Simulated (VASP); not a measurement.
```
In
1.0
   -1.64309     1.64309     2.53342
    1.64309    -1.64309     2.53342
    1.64309     1.64309    -2.53342
In
1
Cartesian
  0.00000   0.00000   5.06684
```

All values below come from PBE GGA, VASP's PBE PAW potentials (set 64) (plane waves; VASP). Numerical set-up: 480 eV cut-off, 14×14×14 Γ-centred mesh, first-order Methfessel-Paxton smearing of 0.10 eV, potentials In_d.

Unless said otherwise, spin-orbit coupling is left out, though it shifts the bands of the heavy elements here.

Each row applies one change to this cell, which was relaxed at other settings and keeps the small stress of the first row; at a fixed cut-off the stress holds a Pulay part, so it need not integrate to ΔE exactly. Stress is in GPa, positive when the cell is compressed.

| change | ΔE (meV/atom) | σxx | σyy | σzz | largest shear component, with its sign (GPa) | largest force (eV/Å) |
|---|---|---|---|---|---|---|
| none | 0.0 | 0.05 | 0.05 | 0.08 | 0.00 | 0.000 |
| biaxial strain of +4.0 % in the xy plane | [?] | [?] | [?] | [?] | [?] | [?] |
| isotropic strain of -1.0 % | [?] | [?] | [?] | [?] | [?] | [?] |
| uniaxial strain of -3.0 % along x | 6.5 | 2.53 | 0.75 | 0.77 | 0.00 | 0.000 |
| biaxial strain of -1.0 % in the yz plane | 1.9 | 0.59 | 1.02 | 0.88 | 0.00 | 0.000 |
| isotropic strain of +1.0 % | 2.1 | -0.97 | -0.97 | -0.88 | 0.00 | 0.000 |
| uniaxial strain of +4.0 % along z | 4.8 | -0.87 | -0.87 | -1.66 | 0.00 | 0.000 |

Q: What belongs in the gaps?

A: 
- isotropic strain of -1.0 %, ΔE (meV/atom): 3.4
- isotropic strain of -1.0 %, σxx: 1.25
- isotropic strain of -1.0 %, σyy: 1.25
- isotropic strain of -1.0 %, σzz: 1.22
- isotropic strain of -1.0 %, largest shear component, with its sign (GPa): 0.00
- isotropic strain of -1.0 %, largest force (eV/Å): 0.000
- biaxial strain of +4.0 % in the xy plane, ΔE (meV/atom): 17.8
- biaxial strain of +4.0 % in the xy plane, σxx: -2.51
- biaxial strain of +4.0 % in the xy plane, σyy: -2.51
- biaxial strain of +4.0 % in the xy plane, σzz: -1.89
- biaxial strain of +4.0 % in the xy plane, largest shear component, with its sign (GPa): 0.00
- biaxial strain of +4.0 % in the xy plane, largest force (eV/Å): 0.000

Failed runs are left out, and for metals the shear rows, which the mesh's noise covers.

The compound is In in the bct structure.
